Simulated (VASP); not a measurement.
# Interfaces in Zr/MoSe2/ZrC, part 2 of 4

How do the layers of this stack line up?

VASP 6.6.1; PBE, no spin polarisation; plane waves and PAW (Zr_sv, Se, Mo, C).

So far. Step 2 (Surface relaxation): The run used up its steps with a largest force of 0.05 eV/Å at its last finished step, so it is continued.

## (3) Going on with the relaxation

The relaxation goes on from its last finished geometry.

Contents of INCAR:

```
SYSTEM = Zr3MoCSe2
PREC = Normal
ENCUT = 400
EDIFF = 1E-05
NELM = 120
ISMEAR = -1
SIGMA = 0.1
LREAL = Auto
ALGO = Fast
GGA = PE
NBANDS = 72
LORBIT = 11
LWAVE = .FALSE.
LCHARG = .FALSE.
KPAR = 4
IBRION = 1
NSW = 60
ISIF = 2
EDIFFG = -0.03
POTIM = 0.3
MAXMIX = 40
IDIPOL = 3
LDIPOL = .TRUE.
DIPOL = 0.5 0.5 0.529
```

Contents of POSCAR:

```
Zr3MoCSe2
1.0
    3.2300000000      0.0000000000      0.0000000000
   -1.6150000000      2.7972620542      0.0000000000
    0.0000000000      0.0000000000     43.5267839206
Zr Se Mo C
6 4 2 2
Direct
    0.3333333300      0.6666666700      0.1821170604
    0.0000000000      0.0000000000      0.2382932222
    0.3333333300      0.6666666700      0.2992145227
    0.0000000000      0.0000000000      0.3576178529
    0.6666666700      0.3333333300      0.7272098118
    0.3333333300      0.6666666700      0.7908215870
    0.0000000000      0.0000000000      0.4219067312
    0.0000000000      0.0000000000      0.5007655801
    0.6666666700      0.3333333300      0.5832658135
    0.6666666700      0.3333333300      0.6621417593
    0.6666666700      0.3333333300      0.4617216977
    0.3333333300      0.6666666700      0.6223944384
    0.0000000000      0.0000000000      0.7519971600
    0.6666666700      0.3333333300      0.8129090544
```

Contents of KPOINTS:

```
Automatic mesh
0
Gamma
9 9 1
0 0 0
```

PAW data sets: Zr_sv, Se, Mo and C (PBE family, release 64).

The run is started by

```bash
$ mpirun -np 4 vasp_std
```

The log of the run:

```text
[... set-up lines as in an earlier step ...]
 entering main loop
       N       E                     dE             d eps       ncg     rms          rms(c)
DAV:   1     0.944083426149E+03    0.94408E+03   -0.50640E+04  1944   0.121E+03
DAV:   2    -0.120702676046E+02   -0.95615E+03   -0.92673E+03  2000   0.369E+02
DAV:   3    -0.111110294426E+03   -0.99040E+02   -0.96729E+02  2744   0.899E+01
DAV:   4    -0.121681795575E+03   -0.10572E+02   -0.10511E+02  2928   0.263E+01
DAV:   5    -0.122879479596E+03   -0.11977E+01   -0.11971E+01  2512   0.658E+00    0.492E+01
RMM:   6    -0.109489074755E+04   -0.97201E+03   -0.22471E+02  2553   0.454E+01    0.475E+01
RMM:   7    -0.969153460688E+03    0.12574E+03   -0.38472E+02  2520   0.496E+01    0.363E+01
RMM:   8    -0.438698943031E+03    0.53045E+03   -0.11528E+02  2477   0.248E+01    0.386E+01
RMM:   9    -0.357801677046E+03    0.80897E+02   -0.57430E+01  2225   0.160E+01    0.308E+01
RMM:  10    -0.969794481956E+03   -0.61199E+03   -0.27106E+02  2438   0.306E+01    0.347E+01
[... 100 further cycles ...]
RMM: 111    -0.108272316147E+03   -0.34123E+00   -0.69915E-01  3130   0.140E+00    0.586E+00
RMM: 112    -0.108023906886E+03    0.24841E+00   -0.21580E-01  3020   0.829E-01    0.535E+00
RMM: 113    -0.107965465947E+03    0.58441E-01   -0.10245E-01  2970   0.536E-01    0.500E+00
RMM: 114    -0.108105284635E+03   -0.13982E+00   -0.17321E-01  3076   0.809E-01    0.569E+00
RMM: 115    -0.107588195613E+03    0.51709E+00   -0.16362E-01  3080   0.836E-01    0.426E+00
RMM: 116    -0.107256489883E+03    0.33171E+00   -0.23482E-01  3090   0.962E-01    0.330E+00
RMM: 117    -0.107104558973E+03    0.15193E+00   -0.20006E-01  2948   0.659E-01    0.271E+00
RMM: 118    -0.107041232279E+03    0.63327E-01   -0.82006E-02  2886   0.465E-01    0.281E+00
RMM: 119    -0.106942449578E+03    0.98783E-01   -0.84081E-02  2862   0.393E-01    0.238E+00
RMM: 120    -0.106925714132E+03    0.16735E-01   -0.47806E-02  2832   0.314E-01
 -----------------------------------------------------------------------------
|                                                                             |
|           W    W    AA    RRRRR   N    N  II  N    N   GGGG   !!!           |
|           W    W   A  A   R    R  NN   N  II  NN   N  G    G  !!!           |
|           W    W  A    A  R    R  N N  N  II  N N  N  G       !!!           |
|           W WW W  AAAAAA  RRRRR   N  N N  II  N  N N  G  GGG   !            |
|           WW  WW  A    A  R   R   N   NN  II  N   NN  G    G                |
|           W    W  A    A  R    R  N    N  II  N    N   GGGG   !!!           |
|                                                                             |
|     The electronic self-consistency was not achieved in the given           |
|     number of steps (NELM). The forces and other quantities evaluated       |
|     might not be reliable so examine the results carefully. If you find     |
|     spurious results, we suggest increasing NELM, if you were close to      |
|     convergence or switching to a different ALGO or adjusting the           |
|     density mixing parameters otherwise.                                    |
|                                                                             |
 -----------------------------------------------------------------------------

   1 F= -.10692571E+03 E0= -.10676220E+03  d E =-.106926E+03
 BRION: g(F)=  0.613E-01 g(S)=  0.000E+00
 bond charge predicted
       N       E                     dE             d eps       ncg     rms          rms(c)
DAV:   1    -0.106736811980E+03    0.20564E+00   -0.84012E+00  2056   0.110E+01    0.221E+00
RMM:   2    -0.106979471840E+03   -0.24266E+00   -0.11235E+00  2074   0.243E+00    0.300E+00
RMM:   3    -0.106728818522E+03    0.25065E+00   -0.18844E-01  2340   0.984E-01    0.138E+00
RMM:   4    -0.106740922766E+03   -0.12104E-01   -0.54262E-02  2345   0.554E-01    0.175E+00
RMM:   5    -0.106669790443E+03    0.71132E-01   -0.17301E-02  2458   0.326E-01    0.655E-01
RMM:   6    -0.106665905853E+03    0.38846E-02   -0.11305E-02  2662   0.210E-01    0.642E-01
RMM:   7    -0.106654414841E+03    0.11491E-01   -0.67152E-03  2671   0.161E-01    0.533E-01
RMM:   8    -0.106651410603E+03    0.30042E-02   -0.60224E-03  2588   0.157E-01    0.455E-01
RMM:   9    -0.106647201133E+03    0.42095E-02   -0.39701E-03  2724   0.117E-01    0.409E-01
RMM:  10    -0.106642769537E+03    0.44316E-02   -0.23269E-03  2629   0.936E-02    0.276E-01
RMM:  11    -0.106641061850E+03    0.17077E-02   -0.18921E-03  2658   0.869E-02    0.183E-01
RMM:  12    -0.106640724170E+03    0.33768E-03   -0.29420E-03  2697   0.106E-01    0.156E-01
RMM:  13    -0.106640298840E+03    0.42533E-03   -0.13361E-03  2684   0.665E-02    0.721E-02
RMM:  14    -0.106640378772E+03   -0.79932E-04   -0.29648E-04  2443   0.389E-02    0.846E-02
WARNING in EDDRMM: call to ZHEGV failed, returncode =   6  3     14
RMM:  15    -0.106640157647E+03    0.22113E-03   -0.15008E-04  2031   0.256E-02    0.290E-02
WARNING in EDDRMM: call to ZHEGV failed, returncode =   8  4     18
RMM:  16    -0.106640170016E+03   -0.12369E-04   -0.87901E-05  1824   0.201E-02    0.232E-02
RMM:  17    -0.106640184925E+03   -0.14909E-04   -0.52644E-05  1623   0.165E-02    0.277E-02
RMM:  18    -0.106640175069E+03    0.98560E-05   -0.30467E-05  1296   0.124E-02
   2 F= -.10664018E+03 E0= -.10644576E+03  d E =0.285539E+00
[...]
3 F= -.10664764E+03 E0= -.10645249E+03  d E =-.746277E-02
[...]
4 F= -.10664982E+03 E0= -.10645405E+03  d E =-.218020E-02
[...]
WARNING in EDDRMM: call to ZHEGV failed, returncode =   8  4     14
[...]
5 F= -.10665220E+03 E0= -.10645518E+03  d E =-.238306E-02
[...]
6 F= -.10665236E+03 E0= -.10645542E+03  d E =-.156572E-03
 BRION: g(F)=  0.115E-03 g(S)=  0.000E+00 retain N=  2 mean eig= 1.91
 eig:   1.982  1.843
 bond charge predicted
       N       E                     dE             d eps       ncg     rms          rms(c)
DAV:   1    -0.106652467621E+03   -0.10287E-03   -0.21004E-02  1872   0.594E-01    0.309E-02
RMM:   2    -0.106652500193E+03   -0.32572E-04   -0.41764E-04  1890   0.867E-02    0.993E-03
RMM:   3    -0.106652509896E+03   -0.97031E-05   -0.82132E-05  1891   0.272E-02
   7 F= -.10665251E+03 E0= -.10645543E+03  d E =-.152226E-03
 BRION: g(F)=  0.799E-04 g(S)=  0.000E+00 retain N=  3 mean eig= 1.97
 eig:   1.853  2.031  2.031
 reached required accuracy - stopping structural energy minimisation
```

It took 13 min on 4 MPI ranks of AMD EPYC 7R43, shared host; peak memory 1.2 GiB; 52 min of CPU time.

From OUTCAR (step 3):

```text
The static configuration has the point symmetry C_3v.

 Found     12 irreducible k-points:

   NELECT =     116.0000    total number of electrons

 dipolmoment           0.000000      0.000000      0.118450 electrons x Angstroem

 E-fermi :   3.3471

 k-point     1 :       0.0000    0.0000    0.0000
  band No.  band energies     occupation
    ...
     51       1.5465      2.00000
     52       2.0935      1.99999
     53       2.2650      1.99996
     54       2.2652      1.99996
     55       3.1979      1.63260
     56       3.9071      0.00737
     57       3.9826      0.00347
     58       4.1125      0.00095
     59       4.1125      0.00095
     60       4.2091      0.00036
    ...

 k-point     2 :       0.1111    0.0000    0.0000
  band No.  band energies     occupation
    ...
     51       1.4972      2.00000
     52       2.1027      1.99999
     53       2.1981      1.99998
     54       2.3880      1.99986
     55       3.0085      1.93455
     56       3.4721      0.44540
     57       3.6467      0.09518
     58       3.8522      0.01272
     59       3.8853      0.00916
     60       4.1829      0.00047
    ...

  Total       11.3761120     11.3761120     -0.0151898     -0.0000000      0.0000000      0.0000000
  in kB       46.3459924     46.3459924     -0.0618828     -0.0000000      0.0000000      0.0000000
  external PRESSURE =      30.8767007 kB  Pullay stress =       0.0000000 kB

 POSITION                                       TOTAL-FORCE (eV/Angst)
 -----------------------------------------------------------------------------------
     -0.00000      1.86484      7.93187        -0.000000      0.000000     -0.028927
      0.00000     -0.00000     10.37427         0.000000      0.000000     -0.016459
     -0.00000      1.86484     13.02068        -0.000000     -0.000000      0.012675
      0.00000     -0.00000     15.56106         0.000000      0.000000      0.010541
      1.61500      0.93242     31.65396        -0.000000     -0.000000     -0.000055
     -0.00000      1.86484     34.42475         0.000000      0.000000     -0.016613
      0.00000     -0.00000     18.35752         0.000000      0.000000     -0.005505
      0.00000     -0.00000     21.79095         0.000000      0.000000     -0.006619
      1.61500      0.93242     25.39020        -0.000000      0.000000      0.017841
      1.61500      0.93242     28.82630         0.000000     -0.000000      0.012403
      1.61500      0.93242     20.09291         0.000000      0.000000      0.008955
     -0.00000      1.86484     27.09434         0.000000      0.000000      0.020615
      0.00000     -0.00000     32.73236         0.000000      0.000000     -0.001718
      1.61500      0.93242     35.38572         0.000000      0.000000     -0.007131
 -----------------------------------------------------------------------------------
    total drift:                                0.000074     -0.000021     -0.005917

  FREE ENERGIE OF THE ION-ELECTRON SYSTEM (eV)
  ---------------------------------------------------
  free  energy   TOTEN  =      -106.6525098964 eV

  energy  without entropy=     -106.2583572653  energy(sigma->0) =     -106.45543358

 reached required accuracy - stopping structural energy minimisation

 vacuum level on the upper side and lower side of the slab         9.563         7.140

 total charge
# of ion       s       p       d       tot
------------------------------------------
    1        2.244   5.931   1.644   9.819
    2        2.235   5.962   1.639   9.836
    3        2.231   5.961   1.623   9.815
    4        2.225   5.948   1.629   9.802
    5        2.212   6.004   1.829  10.045
    6        2.195   6.033   1.875  10.103
    7        1.468   2.342   0.078   3.887
    8        1.481   2.325   0.065   3.871
    9        1.482   2.320   0.065   3.867
   10        1.462   2.356   0.076   3.893
   11        0.383   0.521   4.410   5.314
   12        0.383   0.520   4.406   5.309
   13        0.904   1.507   0.000   2.411
   14        0.966   1.398   0.000   2.365
--------------------------------------------------
tot         21.871  49.128  19.337  90.336

[... 7 parts as in an earlier step ...]

[... 6 further parts left out ...]
```

CONTCAR:

```
Zr3MoCSe2
   1.00000000000000
     3.2300000000000000    0.0000000000000000    0.0000000000000000
    -1.6150000000000000    2.7972620542000000    0.0000000000000000
     0.0000000000000000    0.0000000000000000   43.5267839206000033
  Zr              Se              Mo              C
     6     4     2     2
Direct
     0.3333333300000021    0.6666666699999979    0.1822296593734184
     0.0000000000000000   -0.0000000000000000    0.2383423028428500
     0.3333333300000021    0.6666666699999979    0.2991418439589827
     0.0000000000000000   -0.0000000000000000    0.3575053931354907
     0.6666666699999979    0.3333333300000021    0.7272294310871616
     0.3333333300000021    0.6666666699999979    0.7908866862035279
     0.0000000000000000   -0.0000000000000000    0.4217522785806581
    -0.0000000000000000   -0.0000000000000000    0.5006330228691098
     0.6666666699999979    0.3333333300000021    0.5833235536146427
     0.6666666699999979    0.3333333300000021    0.6622658412807421
     0.6666666699999979    0.3333333300000021    0.4616217402471445
     0.3333333300000021    0.6666666699999979    0.6224750943353068
     0.0000000000000000   -0.0000000000000000    0.7520050898648263
     0.6666666699999979    0.3333333300000021    0.8129643542061439
```

This run has no spin polarisation, although Mo can carry a moment. LASPH is off, so gradient terms of the non-spherical density inside the spheres are left out; for open d or f shells this can shift gaps and moments. The data set Mo keeps the semicore shell frozen, which is cheaper and a little less accurate. The run keeps the 6 symmetry operations of its start, so it cannot find a distortion of lower symmetry.

The steps of the relaxation:

| step | energy less that of the first step (eV) | largest force (eV/Å) |
| --- | --- | --- |
| 1 | 0.0000 | 0.9682 |
| 2 | 0.2855 | 0.4168 |
| 3 | 0.2781 | 0.2281 |
| 4 | 0.2759 | 0.1655 |
| 5 | 0.2735 | 0.0369 |
| 6 | 0.2734 | 0.0337 |
| 7 | 0.2732 | 0.0289 |

The relaxed structure:

```
Zr Se Mo C
1.0
     3.23000    0.00000    0.00000
    -1.61500    2.79726    0.00000
     0.00000    0.00000   43.52678
Zr Se Mo C
6 4 2 2
Cartesian
  0.0000 1.8648 7.9319
  0.0000 0.0000 10.3743
  0.0000 1.8648 13.0207
  0.0000 0.0000 15.5611
  1.6150 0.9324 31.6540
  0.0000 1.8648 34.4248
  0.0000 0.0000 18.3575
  0.0000 0.0000 21.7909
  1.6150 0.9324 25.3902
  1.6150 0.9324 28.8263
  1.6150 0.9324 20.0929
  0.0000 1.8648 27.0943
  0.0000 0.0000 32.7324
  1.6150 0.9324 35.3857
```

Numbers from this step:

* electronic cycles: 165
* electrons: 116
* free energy (TOTEN): -106.6525 eV
* energy at zero smearing: -106.4554 eV
* Fermi energy: 3.347 eV
* metallic: yes
* dipole moment: 0, 0, 0.1184 e·Å

The run ended after 7 ionic steps, 0.273 eV above its first step, once the forces on the free atoms met EDIFFG = -0.03. A relaxation can't climb like this, so the first step's electronic solution was spurious.

VASP counts the dipole in electrons times Å, so a positive number points the physical dipole along −c.

[end of part 2 of 4]

[Lines on the potential files, build, host, timing and source positions are cut from VASP's logs without a mark.]

[Logs are printed without paths, hosts, clocks, repeated set-up lines and the standing remarks that a program may print on its own settings, such as how far it seeks lower states.]

[Hosts, paths, dates, database ids (printed as entryN), source tags and the programs' standing remarks are cut or masked in the printed files.]

[Runs that stopped without an error message from VASP are left out.]

[In band tables of VASP the shares of atoms and orbitals are scaled to a sum of 1 inside the atoms' spheres.]
